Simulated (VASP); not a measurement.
Input:

```
GaN
1.0
    4.55023     0.00000     0.00000
    0.00000     3.21750     0.00000
    0.00000     0.00000    24.75282
Ga N
6 6
Direct
  0.00000   0.00000   0.66248
  0.50000   0.50000   0.59749
  0.00000   0.00000   0.53250
  0.50000   0.50000   0.46750
  0.00000   0.00000   0.40251
  0.50000   0.50000   0.33752
  0.25000   0.00000   0.59749
  0.75000   0.50000   0.66248
  0.25000   0.00000   0.46750
  0.75000   0.50000   0.53250
  0.25000   0.00000   0.33752
  0.75000   0.50000   0.40251
```

The numbers are results of PBE GGA, VASP's PBE PAW potentials (set 64) (plane waves; VASP 6.6.1), not measurements. Numerical set-up: PREC = Normal, EDIFF = 1E-5, 450 eV cut-off, 5×6×1 Γ-centred mesh, Gaussian smearing of 0.050 eV, potentials Ga_d N.

### Question
The ions are relaxed. Give the cell that the relaxation ends in.

### Answer

```
GaN
1.0
    4.55023     0.00000     0.00000
    0.00000     3.21750     0.00000
    0.00000     0.00000    24.75282
Ga N
6 6
Direct
  0.95837   0.00000   0.65421
  0.50583   0.50000   0.59981
  0.00809   0.00000   0.53171
  0.50809   0.50000   0.46829
  0.00583   0.00000   0.40019
  0.45837   0.50000   0.34579
  0.26090   0.00000   0.59824
  0.75899   0.50000   0.66403
  0.25783   0.00000   0.46714
  0.75783   0.50000   0.53286
  0.25899   0.00000   0.33597
  0.76090   0.50000   0.40176
```

### Question
How much energy does the relaxation gain?

### Answer
The energy (σ→0) changes by -77.2 meV/atom, in 14 ionic steps.

The cell is a thin slab with vacuum, built from GaN (zinc blende, a metastable form; wurtzite is the usual one): (110) face.
